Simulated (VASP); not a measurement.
# NbHO2 in VASP: further runs, part 3 of 3

VASP 6.6.1. Earlier steps stand in the parts before.

**5. Single point, PBE (species swapped into a sheet of the NiHO2 type)**

File INCAR:

```
SYSTEM = NbHO2
  PREC = Accurate
  ENCUT = 520
  EDIFF = 1E-6
  ISMEAR = 0
  SIGMA = 0.1
  LREAL = .FALSE.
  LASPH = .TRUE.
  NELM = 100
  ALGO = Normal
  ISIF = 2
  LWAVE = .FALSE.
  LCHARG = .FALSE.
  LDIPOL = .TRUE.
  IDIPOL = 3
  DIPOL = 0.5 0.5 0.500
  GGA = PE
  NBANDS = 21
```

File KPOINTS:

```
regular mesh
0
G
  6 6 1
  0 0 0
```

File POSCAR:

```
NbHO2
1.0
    3.2920915300      0.0000000000      0.0000000000
   -1.6460463200      2.8510351600      0.0000000000
    0.0000000000      0.0000000000     18.0000000000
Nb H O
1 1 2
Direct
    0.3333333300      0.6666666700      0.4690850200
    0.0000000000      0.0000000000      0.5918102800
    0.6666666700      0.3333333300      0.4081897200
    0.0000000000      0.0000000000      0.5314323500
```

Potentials or basis: VASP PAW PBE potentials, release 64 (Nb_sv, H, O).

On the command line:

```bash
> cat potpaw_PBE.64/Nb_sv/POTCAR potpaw_PBE.64/H/POTCAR potpaw_PBE.64/O/POTCAR > POTCAR
> mpirun -np 1 vasp_std > vasp.out
```

OUTCAR:

```text
SYSTEM = NbHO2
   PREC = Accurate
   ENCUT = 520
   EDIFF = 1E-6
   ISMEAR = 0
   LREAL = .FALSE.
   LASPH = .TRUE.
   NELM = 100
   ISIF = 2
   GGA = PE

 ion  position               nearest neighbor table
   1  0.333  0.667  0.469-   3 2.19   3 2.19   3 2.19   4 2.21   4 2.21   4 2.21
   2  0.000  0.000  0.592-   4 1.09
   3  0.667  0.333  0.408-   1 2.19   1 2.19   1 2.19
   4  0.000  0.000  0.531-   2 1.09   1 2.21   1 2.21   1 2.21

  LATTYP: Found a hexagonal cell.
 ALAT       =     3.2920915300
 C/A-ratio  =     5.4676487078

  Lattice vectors:

 A1 = (   3.2920915300,   0.0000000000,   0.0000000000)
 A2 = (  -1.6460463200,   2.8510351600,   0.0000000000)
 A3 = (   0.0000000000,   0.0000000000,  18.0000000000)

Analysis of symmetry for initial positions (statically):
=====================================================================
 Subroutine PRICEL returns:
 Original cell was already a primitive cell.

 Routine SETGRP: Setting up the symmetry group for a
 hexagonal supercell.
[... 159 lines left out ...]

 val. band max:       -1.3290062065   @ k =   0.0000   0.0000   0.0000
 cond. band min:      -1.1763775184   @ k =   0.1667  -0.0000   0.0000
 fundamental gap:      0.1526286881
 Fermi energy:        -1.2759337868

 k-point     1 :       0.0000    0.0000    0.0000
  band No.  band energies     occupation
      1     -57.8058      2.00000
      2     -33.8371      2.00000
      3     -33.6897      2.00000
      4     -33.6897      2.00000
      5     -23.3418      2.00000
      6     -19.8271      2.00000
[... 157 lines left out ...]
     20       4.6092      0.00000
     21       7.0818      0.00000

------------------------ aborting loop because EDIFF is reached ----------------------------------------

 vacuum level on the upper side and lower side of the slab       (xc-potential included)        -1.903         1.301

  FORCE on cell =-STRESS in cart. coord.  units (eV):
  Direction    XX          YY          ZZ          XY          YZ          ZX
  --------------------------------------------------------------------------------------
  -------------------------------------------------------------------------------------
  Total       -5.6719743     -5.6719753     -3.2720436      0.0000011      0.0000000      0.0000000
  in kB      -53.7895430    -53.7895530    -31.0300647      0.0000105      0.0000000      0.0000000
  external PRESSURE =     -46.2030536 kB  Pullay stress =       0.0000000 kB

 VOLUME and BASIS-vectors are now :
 -----------------------------------------------------------------------------
  energy-cutoff  :      520.00
  volume of cell :      168.95
      direct lattice vectors                 reciprocal lattice vectors
     3.292091530  0.000000000  0.000000000     0.303758262  0.175374957  0.000000000
    -1.646046320  2.851035160  0.000000000     0.000000000  0.350749796  0.000000000
     0.000000000  0.000000000 18.000000000     0.000000000  0.000000000  0.055555556

 POSITION                                       TOTAL-FORCE (eV/Angst)
 -----------------------------------------------------------------------------------
     -0.00000      1.90069      8.44353         0.000000     -0.000000     -3.582992
      0.00000      0.00000     10.65259        -0.000000      0.000000     -2.503829
      1.64605      0.95035      7.34741        -0.000000      0.000000      2.035769
      0.00000      0.00000      9.56578        -0.000000      0.000000      4.051053
 -----------------------------------------------------------------------------------
    total drift:                                0.000007     -0.000006      0.000735

  FREE ENERGIE OF THE ION-ELECTRON SYSTEM (eV)
  ---------------------------------------------------
  free  energy   TOTEN  =       -28.7318229410 eV

  energy  without entropy=      -28.7255272178  energy(sigma->0) =      -28.72867508

 vacuum level on the upper side and lower side of the slab         1.112         4.415
```

OSZICAR:

```text
N       E                     dE             d eps       ncg     rms          rms(c)
DAV:   1     0.215981861137E+03    0.21598E+03   -0.12787E+04   342   0.101E+03
DAV:   2    -0.938681754010E+01   -0.22537E+03   -0.21908E+03   426   0.331E+02
DAV:   3    -0.333313719551E+02   -0.23945E+02   -0.23520E+02   509   0.924E+01
[... 11 lines left out ...]
DAV:  15    -0.287317100069E+02   -0.72020E-04   -0.14399E-05   386   0.170E-02    0.690E-03
DAV:  16    -0.287317891398E+02   -0.79133E-04   -0.10002E-05   328   0.109E-02    0.450E-03
DAV:  17    -0.287318188021E+02   -0.29662E-04   -0.90292E-06   333   0.128E-02    0.238E-03
DAV:  18    -0.287318224386E+02   -0.36365E-05   -0.59000E-07   308   0.487E-03    0.152E-03
DAV:  19    -0.287318229410E+02   -0.50240E-06   -0.35866E-07   235   0.302E-03
   1 F= -.28731823E+02 E0= -.28728675E+02  d E =-.629572E-02
```

Wall time 73 s (1 thread of Intel Xeon Platinum 8375C at 2.90GHz (Ice Lake), shared host); peak memory 0.26 GiB.

What came out:

| Property | Result |
| --- | --- |
| Free energy | -28.7318 eV |
| Largest force | 4.051 eV/Å |
| Band gap on the k mesh | none (metal or under the smearing width) |

Forces in eV/Å, atoms in the order of the input:
```
Nb   0.000  0.000 -3.583
H    0.000  0.000 -2.504
O    0.000  0.000  2.036
O    0.000  0.000  4.051
```

Caveat: the k mesh is coarse (spacing up to 0.37 Å⁻¹), so the values aren't converged.

**6. Single point, PBE (cell x2)**

File INCAR:

```
PREC = Accurate
ENCUT = 520
EDIFF = 1E-6
ISMEAR = 0
SIGMA = 0.2
LREAL = False
LASPH = True
NELM = 80
ALGO = Fast
ISIF = 2
LWAVE = False
LCHARG = False
LDIPOL = True
IDIPOL = 3
DIPOL = 0.5 0.5 0.296
GGA = PE
NBANDS = 36
```

File KPOINTS:

```
Automatic mesh
0
Gamma
  8 8 1
```

File POSCAR:

```
NbHO2
1.0
    6.0132539634      0.0000005854      0.0000000000
   -1.5033137443      2.6038151995      0.0000000000
    0.0000000000      0.0000000000     30.4103401600
Nb H O
2 2 4
Direct
    0.1666666667      0.6666666667      0.2737466743
    0.6666666667      0.6666666667      0.2737466743
    0.0000000000      0.0000000000      0.3526082854
    0.5000000000      0.0000000000      0.3526082854
    0.3333333333      0.3333333333      0.2374303522
    0.8333333333      0.3333333333      0.2374303522
    0.0000000000      0.0000000000      0.3203287911
    0.5000000000      0.0000000000      0.3203287911
```

Potentials or basis: VASP PAW PBE potentials, release 64 (Nb_sv, H, O).

On the command line:

```bash
> cat potpaw_PBE.64/Nb_sv/POTCAR potpaw_PBE.64/H/POTCAR potpaw_PBE.64/O/POTCAR > POTCAR
> mpirun -np 1 vasp_std > vasp.out
```

Run time: 55 min. Hardware: 1 thread of Intel Xeon Platinum 8375C at 2.90GHz (Ice Lake), shared host; peak memory 0.83 GiB.

Results (log left out):

```
Free energy            : -59.3400 eV
Largest force          : 0.118 eV/Å
Band gap on the k mesh : none (metal or under the smearing width)
```

Forces in eV/Å, atoms in the order of the input:
```
Nb   0.006  0.004  0.027
Nb   0.006  0.004  0.027
H   -0.003 -0.002  0.080
H   -0.003 -0.002  0.080
O   -0.001  0.000  0.012
O   -0.001  0.000  0.012
O   -0.003 -0.002 -0.118
O   -0.003 -0.002 -0.118
```

Levels at points of the mesh, in eV from the Fermi level:
| k point | band 23 | band 24 | band 25 | band 26 | band 27 | band 28 | band 29 | band 30 |
| --- | --- | --- | --- | --- | --- | --- | --- | --- |
| (0.00, 0.00, 0.00) | -4.30 | -4.30 | -1.02 | -0.26 | 0.26 | 0.26 | 0.37 | 2.10 |
| (0.50, 0.00, 0.00) | -4.60 | -4.60 | -0.69 | -0.69 | 0.52 | 0.52 | 1.21 | 1.21 |
| (0.00, 0.50, 0.00) | -4.47 | -4.47 | -1.03 | -1.03 | 2.48 | 2.48 | 2.71 | 2.71 |
| (0.50, 0.50, 0.00) | -4.54 | -4.54 | -0.44 | -0.44 | 0.54 | 0.54 | 2.51 | 2.51 |

**7. Summary**

```tsv
cell	k mesh	smearing	mesh quality	gap on the mesh (eV)	largest force (eV/Å)
species swapped into a sheet of the NiHO2 type	15 × 15 × 1	gaussian 0.01 eV	not flagged	none	0.13
species swapped into a sheet of the NiHO2 type	6 × 6 × 1	gaussian 0.1 eV	not flagged	0.10	0.12
species swapped into a sheet of the NiHO2 type	6 × 6 × 1	gaussian 0.1 eV	coarse	none	4.05
cell x2	8 × 8 × 1	gaussian 0.2 eV	not flagged	none	0.12
```

Alike in all rows: task single point; level PBE; potentials or basis VASP PAW PBE potentials, release 64 (Nb_sv, H, O); no spin polarisation; cutoff (eV) 520.

Caveats: some runs use coarse meshes.

Total energies depend on the potentials used, so only differences within one code and one set of settings carry meaning.
